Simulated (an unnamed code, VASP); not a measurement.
# Cross-check of C between VASP and the unnamed code, part 2 of 3

Wanted: the spread between two codes on one cell, functional and k mesh. Of the first pair: The structure shown is the end of the unnamed-code relaxation below.

VASP 6.6.1 and the unnamed code.

So far: Starting point; the unnamed code: relaxation, PBEsol with D3(BJ).

## 3. VASP: single point, PBEsol with D3(BJ), relaxed cell, pair 1

Level of this step: PBEsol with D3(BJ); plane waves and PAW (C) (VASP).

The same cell, functional, mesh and smearing now go to VASP, with its own data sets.

Lines of VASP's logs that name or quote its potential files are left out.

File INCAR:

```
SYSTEM = C
PREC = Accurate
ENCUT = 520
EDIFF = 1E-06
NELM = 120
ISMEAR = 1
SIGMA = 0.2
LREAL = .FALSE.
ALGO = Normal
GGA = PS
IVDW = 12
NBANDS = 48
LORBIT = 11
LWAVE = .FALSE.
LCHARG = .FALSE.
ISIF = 2
LDIPOL = .TRUE.
IDIPOL = 3
DIPOL = 0.5 0.5 0.279
LVHAR = .TRUE.
LASPH = .TRUE.
GGA_COMPAT = .FALSE.
NELMDL = -8
KPAR = 4
```

File POSCAR:

```
C
1.0
    2.4581170349      0.0000000000      0.0000000000
   -1.2290585175      2.1287917977      0.0000000000
    0.0000000000      0.0000000000     70.7000536000
C
16
Direct
    0.0000000000      0.0000000000      0.1159188879
    0.3333333333      0.6666666667      0.1159106354
    0.0000000000      0.0000000000      0.1627189331
    0.6666666667      0.3333333333      0.1627200356
    0.0000000000      0.0000000000      0.2092851861
    0.3333333333      0.6666666667      0.2092839244
    0.0000000000      0.0000000000      0.2557431489
    0.6666666667      0.3333333333      0.2557439819
    0.0000000000      0.0000000000      0.3022479415
    0.3333333333      0.6666666667      0.3022471085
    0.0000000000      0.0000000000      0.3487059043
    0.6666666667      0.3333333333      0.3487071660
    0.0000000000      0.0000000000      0.3952721573
    0.3333333333      0.6666666667      0.3952710548
    0.0000000000      0.0000000000      0.4420722025
    0.6666666667      0.3333333333      0.4420804550
```

File KPOINTS:

```
Automatic mesh
0
Gamma
18 18 1
0 0 0
```

The projector-augmented-wave data sets are C (PBE family, release 64).

Started as:

```
$ mpirun -np 4 vasp_std
```

Numbers of over 12 decimals in the logs are rounded to 6 here.

The program printed:

```text
[banner, memory and clock lines left out]
running    4 mpi-ranks, on    1 nodes
 distrk:  each k-point on    1 cores,    4 groups
 distr:  one band on    1 cores,    1 groups

 POSCAR found type information on POSCAR C
 POSCAR found :  1 types and      16 ions
|                                                                             |
|               ----> ADVICE to this user running VASP <----                  |
|                                                                             |
|     You enforced a specific xc type in the INCAR file but a different       |
|     [... a line on the potential file left out ...]
|     I HOPE YOU KNOW WHAT YOU ARE DOING!                                     |
|                                                                             |

 LDA part: xc-table for (Slater+PW92), standard interpolation
|                                                                             |
|           W    W    AA    RRRRR   N    N  II  N    N   GGGG   !!!           |
|           W    W   A  A   R    R  NN   N  II  NN   N  G    G  !!!           |
|           W    W  A    A  R    R  N N  N  II  N N  N  G       !!!           |
|           W WW W  AAAAAA  RRRRR   N  N N  II  N  N N  G  GGG   !            |
|           WW  WW  A    A  R   R   N   NN  II  N   NN  G    G                |
|           W    W  A    A  R    R  N    N  II  N    N   GGGG   !!!           |
|                                                                             |
|     One of the lattice vectors is very long (>50 A), but AMIN is rather     |
|     large. This can spoil convergence since charge sloshing might occur     |
|     along the long lattice vector. If problems with convergence are         |
|     observed, try to decrease AMIN to a smaller value (e.g. 0.01).          |
|     Note: This warning only applies if the self-consistency cycle is        |
|     used.                                                                   |
|                                                                             |

 POSCAR, INCAR and KPOINTS ok, starting setup
 FFT: planning ... GRIDC
 FFT: planning ... GRID_SOFT
 FFT: planning ... GRID
 WAVECAR not read
 entering main loop
       N       E                     dE             d eps       ncg     rms          rms(c)
DAV:   1     0.476504144044E+03    0.47650E+03   -0.27281E+04  3720   0.108E+03
DAV:   2    -0.104393391811E+03   -0.58090E+03   -0.54444E+03  4952   0.273E+02
DAV:   3    -0.162311912238E+03   -0.57919E+02   -0.57383E+02  4448   0.878E+01
DAV:   4    -0.163806865023E+03   -0.14950E+01   -0.14893E+01  4704   0.172E+01
DAV:   5    -0.163849731799E+03   -0.42867E-01   -0.42788E-01  4688   0.257E+00
DAV:   6    -0.163851359005E+03   -0.16272E-02   -0.16251E-02  4768   0.501E-01
DAV:   7    -0.163851438185E+03   -0.79179E-04   -0.79150E-04  4784   0.101E-01
DAV:   8    -0.163851441871E+03   -0.36867E-05   -0.36850E-05  4184   0.212E-02    0.182E+01
DAV:   9    -0.156597626134E+03    0.72538E+01   -0.70341E+00  4056   0.925E+00    0.105E+01
DAV:  10    -0.154262861104E+03    0.23348E+01   -0.86475E+00  4144   0.103E+01    0.246E+00
DAV:  11    -0.154257352607E+03    0.55085E-02   -0.39200E-01  4224   0.216E+00    0.203E-01
DAV:  12    -0.154256807949E+03    0.54466E-03   -0.11351E-02  4472   0.469E-01    0.128E-01
DAV:  13    -0.154256172476E+03    0.63547E-03   -0.18377E-03  4312   0.203E-01    0.773E-02
DAV:  14    -0.154255454693E+03    0.71778E-03   -0.10938E-03  4184   0.146E-01    0.438E-02
[...]
DAV:  20    -0.154256744673E+03   -0.13474E-03   -0.47862E-06  3256   0.637E-03    0.280E-03
DAV:  21    -0.154256822764E+03   -0.78091E-04   -0.21364E-06  3168   0.415E-03    0.180E-03
DAV:  22    -0.154256835984E+03   -0.13220E-04   -0.18110E-07  2744   0.227E-03    0.829E-04
DAV:  23    -0.154256856361E+03   -0.20377E-04   -0.57818E-07  2856   0.208E-03    0.436E-04
DAV:  24    -0.154256865438E+03   -0.90778E-05   -0.15228E-07  2640   0.134E-03    0.254E-04
DAV:  25    -0.154256871533E+03   -0.60946E-05   -0.65604E-08  2552   0.756E-04    0.174E-04
DAV:  26    -0.154256873684E+03   -0.21513E-05   -0.13100E-08  2584   0.421E-04    0.849E-05
DAV:  27    -0.154256874616E+03   -0.93173E-06   -0.23328E-09  2448   0.245E-04
   1 F= -.15590751E+03 E0= -.15590664E+03  d E =-.261352E-02
```

Hardware: 4 MPI ranks of AMD EPYC 9R45 (Zen 5), shared host.

From OUTCAR (step 3):

```text
ion  position               nearest neighbor table
   1  0.000  0.000  0.116-   2 1.42   2 1.42   2 1.42
   2  0.333  0.667  0.116-   1 1.42   1 1.42   1 1.42
   3  0.000  0.000  0.163-   4 1.42   4 1.42   4 1.42
   4  0.667  0.333  0.163-   3 1.42   3 1.42   3 1.42
   5  0.000  0.000  0.209-   6 1.42   6 1.42   6 1.42
   6  0.333  0.667  0.209-   5 1.42   5 1.42   5 1.42
   7  0.000  0.000  0.256-   8 1.42   8 1.42   8 1.42
   8  0.667  0.333  0.256-   7 1.42   7 1.42   7 1.42
   9  0.000  0.000  0.302-  10 1.42  10 1.42  10 1.42
  10  0.333  0.667  0.302-   9 1.42   9 1.42   9 1.42
  11  0.000  0.000  0.349-  12 1.42  12 1.42  12 1.42
  12  0.667  0.333  0.349-  11 1.42  11 1.42  11 1.42
  13  0.000  0.000  0.395-  14 1.42  14 1.42  14 1.42
  14  0.333  0.667  0.395-  13 1.42  13 1.42  13 1.42
  15  0.000  0.000  0.442-  16 1.42  16 1.42  16 1.42
  16  0.667  0.333  0.442-  15 1.42  15 1.42  15 1.42

  LATTYP: Found a hexagonal cell.
 ALAT       =     2.4581170349
 C/A-ratio  =    28.7618744739

 Subroutine GETGRP returns: Found 12 space group operations
 (whereof  6 operations were pure point group operations)

The static configuration has the point symmetry C_3v.
 The point group associated with its full space group is D_3d.

 Found     37 irreducible k-points:

   k-points           NKPTS =     37   k-points in BZ     NKDIM =     37   number of bands    NBANDS=     48

   dimension x,y,z NGX =    18 NGY =   18 NGZ =  540
   dimension x,y,z NGXF=    36 NGYF=   36 NGZF= 1080

   ENCUT  =  520.0 eV  38.22 Ry    6.18 a.u.   4.57  4.57131.46*2*pi/ulx,y,z

   NELECT =      64.0000    total number of electrons

 k-points in reciprocal lattice and weights: Automatic mesh
   0.00000000  0.00000000  0.00000000       0.003
   0.05555556 -0.00000000  0.00000000       0.019
   0.11111111 -0.00000000  0.00000000       0.019
   0.16666667  0.00000000  0.00000000       0.019
   0.22222222  0.00000000  0.00000000       0.019
   0.27777778  0.00000000  0.00000000       0.019
   0.33333333 -0.00000000  0.00000000       0.019
   0.38888889 -0.00000000  0.00000000       0.019
   0.44444444  0.00000000  0.00000000       0.019
[...]
0.33333333  0.27777778  0.00000000       0.037
   0.33333333  0.33333333  0.00000000       0.006

 dipolmoment           0.000000      0.000000      0.000004 electrons x Angstroem

 average (electrostatic) potential at core
       1 -56.3914       2 -56.3728       3 -56.3873       4 -56.3486       5 -56.3827
       6 -56.3433       7 -56.3810       8 -56.3415       9 -56.3810      10 -56.3415
      11 -56.3827      12 -56.3433      13 -56.3873      14 -56.3485      15 -56.3913
      16 -56.3728

 E-fermi :  -0.9340

 k-point     1 :       0.0000    0.0000    0.0000
  band No.  band energies     occupation
    ...
     28      -3.8841      2.00000
     29      -3.8791      2.00000
     30      -3.8791      2.00000
     31      -3.8743      2.00000
     32      -3.8743      2.00000
     33       2.7381     -0.00000
     34       2.7478     -0.00000
     35       3.3619      0.00000
     36       3.4293      0.00000
     37       3.4726      0.00000
    ...

 k-point     2 :       0.0556   -0.0000    0.0000
  band No.  band energies     occupation
    ...
     28      -4.0538      2.00000
     29      -4.0483      2.00000
     30      -4.0425      2.00000
     31      -4.0364      2.00000
     32      -4.0307      2.00000
     33       2.8362     -0.00000
     34       2.8462     -0.00000
     35       3.4640      0.00000
     36       3.5315      0.00000
     37       3.5657      0.00000
    ...

 k-point     3 :       0.1111   -0.0000    0.0000
  band No.  band energies     occupation
    ...
     28      -4.4783      2.00000
     29      -4.4709      2.00000
     30      -4.4632      2.00000
     31      -4.4554      2.00000
     32      -4.4485      2.00000
     33       3.1303      0.00000
     34       3.1411      0.00000
     35       3.7699      0.00000
     36       3.8382      0.00000
     37       3.8435      0.00000
    ...

 Edisp (eV)   -1.65063

  Total       0.99418     0.99418    -0.06567    -0.00000    -0.00000    -0.00000
  in kB       4.30548     4.30548    -0.28440    -0.00000    -0.00000    -0.00000
  external pressure =        2.78 kB  Pullay stress =        0.00 kB

  energy-cutoff  :      520.00
  volume of cell :      369.96
      direct lattice vectors                 reciprocal lattice vectors
     2.458117035  0.000000000  0.000000000     0.406815455  0.234875012  0.000000000
    -1.229058517  2.128791798  0.000000000     0.000000000  0.469750025  0.000000000
     0.000000000  0.000000000 70.700053600     0.000000000  0.000000000  0.014144261

 POSITION                                       TOTAL-FORCE (eV/Angst)
 -----------------------------------------------------------------------------------
      0.00000      0.00000      8.19547        -0.000000      0.000000     -0.000679
     -0.00000      1.41919      8.19489        -0.000000      0.000000     -0.000212
      0.00000      0.00000     11.50424         0.000000     -0.000000      0.000104
      1.22906      0.70960     11.50432        -0.000000     -0.000000     -0.000154
      0.00000      0.00000     14.79647        -0.000000      0.000000      0.000024
     -0.00000      1.41919     14.79638         0.000000     -0.000000      0.000053
      0.00000      0.00000     18.08105        -0.000000     -0.000000     -0.000020
      1.22906      0.70960     18.08111        -0.000000      0.000000      0.000084
      0.00000      0.00000     21.36895         0.000000      0.000000      0.000020
     -0.00000      1.41919     21.36889         0.000000      0.000000     -0.000084
      0.00000      0.00000     24.65353        -0.000000      0.000000     -0.000024
      1.22906      0.70960     24.65362        -0.000000      0.000000     -0.000053
      0.00000      0.00000     27.94576        -0.000000      0.000000     -0.000104
     -0.00000      1.41919     27.94568         0.000000      0.000000      0.000154
      0.00000      0.00000     31.25453         0.000000     -0.000000      0.000679
      1.22906      0.70960     31.25511         0.000000      0.000000      0.000212
 -----------------------------------------------------------------------------------
    total drift:                               -0.000000     -0.000000      0.000181

  FREE ENERGIE OF THE ION-ELECTRON SYSTEM (eV)
  ---------------------------------------------------
  free  energy   TOTEN  =      -155.9075090893 eV

  energy  without entropy=     -155.9048955730  energy(sigma->0) =     -155.90663792

 vacuum level on the upper side and lower side of the slab         3.413         3.413

 total charge
# of ion       s       p       d       tot
------------------------------------------
    1        0.861   1.790   0.000   2.651
    2        0.860   1.792   0.000   2.653
    3        0.861   1.789   0.000   2.650
    4        0.860   1.793   0.000   2.653
    5        0.861   1.788   0.000   2.650
    6        0.860   1.793   0.000   2.653
    7        0.861   1.788   0.000   2.650
    8        0.860   1.793   0.000   2.653
    9        0.861   1.788   0.000   2.650
   10        0.860   1.793   0.000   2.653
   11        0.861   1.788   0.000   2.650
   12        0.860   1.793   0.000   2.653
   13        0.861   1.789   0.000   2.650
   14        0.860   1.793   0.000   2.653
   15        0.861   1.790   0.000   2.651
   16        0.860   1.792   0.000   2.653
--------------------------------------------------
tot         13.772  28.655   0.000  42.426

[... 3 further parts left out ...]
```

Dispersion corrections of this kind ignore metallic screening and tend to overbind metals.

## 4. Side by side

Known differences besides the potentials themselves: the unnamed code cuts the interaction across the vacuum, VASP repeats the sheet with a dipole correction (LDIPOL); the cutoff is 420 eV in the unnamed code and 520 eV in VASP; the unnamed code makes its cores anew for this functional, VASP keeps those of its PBE data sets. Total energies have different zeros and are not compared.

Where the cell holds vacuum, a pressure given here is an average over it and none of the material.

## 5. The unnamed code: relaxation, PBEsol with D3(BJ)

The two programs are compared at the cell with which this relaxation starts, whose forces are those of its first step.

The structure compared here is the start of the unnamed-code relaxation; VASP solves that cell, so the two are compared at the walk's first step.

File input.yaml:

```yaml
crystal:
  lattice:
    - [2.46, 0.0, 0.0]
    - [-1.23, 2.13042, 0.0]
    - [0.0, 0.0, 39.45]
  atoms:
    - { symbol: C, position: [0.0, 0.0, 0.202788] }
    - { symbol: C, position: [0.333333, 0.666667, 0.202788] }
    - { symbol: C, position: [0.0, 0.0, 0.287706] }
    - { symbol: C, position: [0.666667, 0.333333, 0.287706] }
    - { symbol: C, position: [0.0, 0.0, 0.372624] }
    - { symbol: C, position: [0.333333, 0.666667, 0.372624] }
    - { symbol: C, position: [0.0, 0.0, 0.457541] }
    - { symbol: C, position: [0.666667, 0.333333, 0.457541] }
    - { symbol: C, position: [0.0, 0.0, 0.542459] }
    - { symbol: C, position: [0.333333, 0.666667, 0.542459] }
    - { symbol: C, position: [0.0, 0.0, 0.627376] }
    - { symbol: C, position: [0.666667, 0.333333, 0.627376] }
    - { symbol: C, position: [0.0, 0.0, 0.712294] }
    - { symbol: C, position: [0.333333, 0.666667, 0.712294] }
    - { symbol: C, position: [0.0, 0.0, 0.797212] }
    - { symbol: C, position: [0.666667, 0.333333, 0.797212] }
  periodic: [true, true, false]
kpoints:
  mp_grid: { grid: [18, 18, 1] }
hamiltonian:
  xc: pbesol
  dispersion: d3bj
  pseudopotentials: { kind: paw, paw: { folder: soft_1 }, xc_functional: pbe }
scf:
  occupations: { method: methfessel_paxton, width: 0.2 }
output:
  forces: true
  stress: true
  eigenvalues: true
relax:
  adjacent_minimum: "off"
  f_tol: 0.004
  max_steps: 80
  cell: { stress_2d_tol: 0.01 }
```

Started as:

```
$ dft run input.yaml --threads 8 --pin off --max-ram 20480MiB --backend cpu --events-out ev --progress --plain --runs-dir out
```

The program printed:

```text
[...]
- { symbol: C, position: [0, 0, 0.209285] }
    - { symbol: C, position: [0.333333, 0.666667, 0.209284] }
    - { symbol: C, position: [0, 0, 0.255743] }
    - { symbol: C, position: [0.666667, 0.333333, 0.255744] }
[...]
- { symbol: C, position: [0, 0, 0.395272] }
    - { symbol: C, position: [0.333333, 0.666667, 0.395271] }
    - { symbol: C, position: [0, 0, 0.442072] }
    - { symbol: C, position: [0.666667, 0.333333, 0.442080] }
[key lines of the parts left out:]
SCF converged after 9 iterations
Free energy (F): -3948.668361 eV
Fermi energy:    -4.347338 eV
P = ½ c Tr σ = 0.0003 N/m
```

It took 2.2 min on 8 threads of Arm Neoverse V2, shared host; peak memory 1.5 GiB.

[end of part 2 of 3]

[Lines on the potential files, build, host, timing and source positions are cut from VASP's logs without a mark.]

[Logs are printed without paths, hosts, clocks, repeated set-up lines and the standing remarks that a program may print on its own settings, such as how far it seeks lower states.]

[Hosts, paths, dates, database ids (printed as entryN), source tags and the programs' standing remarks are cut or masked in the printed files.]

[VASP runs that did not converge can be left out without a line of their own.]
